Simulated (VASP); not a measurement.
Calculation: PBE GGA, VASP's PBE PAW potentials (set 64) (plane waves; VASP 6.6.1).

A VASP calculation is set up with these files.

### INCAR
```
DIPOL  =  0.5 0.5 0.5
NSW  =  120   # most ionic steps
IDIPOL  =  3
LASPH  =  T   # aspherical one-centre terms
GGA  =  PE   # PBE
LWAVE  =  T
EDIFF  =  1E-5   # SCF stop (eV)
ENCUT  =  400   # plane-wave cut-off (eV)
PREC  =  Normal
EDIFFG  =  -0.03
NELMIN  =  4
LDIPOL  =  T
ALGO  =  Normal   # blocked Davidson
SIGMA  =  0.1
ISIF  =  2
IBRION  =  2   # conjugate gradients
ISMEAR  =  1   # Methfessel-Paxton
LCHARG  =  F
LMAXMIX  =  6
NELM  =  100   # most electronic steps
LREAL  =  F
SYSTEM  =  Pt(211) slab
```

**POSCAR**
```
Pt(211) slab
1.0
  6.8705662287   0.0000000000   0.0000000000
  0.0000000000   2.8048974085   0.0000000000
  0.0000000000   0.0000000000  24.8952367509
Pt
12
Cartesian
  4.6767516976   0.7012243521   8.1577777376
  0.0280970329   2.1036730564   8.7879941259
  2.2500990375   0.7012243521   9.4513387925
  4.5001343725   2.1036730564  10.4734900694
  0.0190624018   0.7012243521  11.2323117704
  2.2724561871   2.1036730564  12.0318802573
  4.5981100416   0.7012243521  12.8633564936
  6.8515038269   2.1036730564  13.6629249805
  2.3704318562   0.7012243521  14.4217466815
  4.6204671912   2.1036730564  15.4438979584
  6.8424691958   0.7012243521  16.1072426250
  2.1938145311   2.1036730564  16.7374590133
```

KPOINTS:
```
kpoints
0
G
 4 10 1
```

POTCAR, in this order: Pt (PBE.64 set). Program: vasp_std.

Unless said otherwise, spin-orbit coupling is left out, though it shifts the bands of the heavy elements here.

**Question.** What does the run give for the energy per atom (σ→0), band gap (on the k-mesh)?

**Answer.** 
```
Quantity                                                     Value
------------------------  ----------------------------------------
energy per atom (σ→0)                               -5.761 eV/atom
band gap (on the k-mesh)  none (metal, semimetal or under 0.01 eV)
```

### OSZICAR
```
...
DAV:   2    -0.691269034074E+02   -0.15041E-02   -0.13481E-02  2776   0.500E-01    0.206E-01
DAV:   3    -0.691266476622E+02    0.25575E-03   -0.10838E-03  2976   0.177E-01    0.755E-02
DAV:   4    -0.691265881068E+02    0.59555E-04   -0.18282E-04  3016   0.648E-02    0.727E-02
DAV:   5    -0.691265666011E+02    0.21506E-04   -0.20740E-04  2776   0.695E-02    0.728E-02
DAV:   6    -0.691265512173E+02    0.15384E-04   -0.40380E-04  2752   0.788E-02    0.724E-02
DAV:   7    -0.691265206003E+02    0.30617E-04   -0.14082E-04  2600   0.572E-02    0.205E-02
DAV:   8    -0.691265186504E+02    0.19499E-05   -0.11680E-05  1440   0.194E-02
  21 F= -.69126519E+02 E0= -.69126489E+02  d E =-.521088E-03
```

The cell is a thin slab with vacuum, built from Pt (fcc): (211) face.
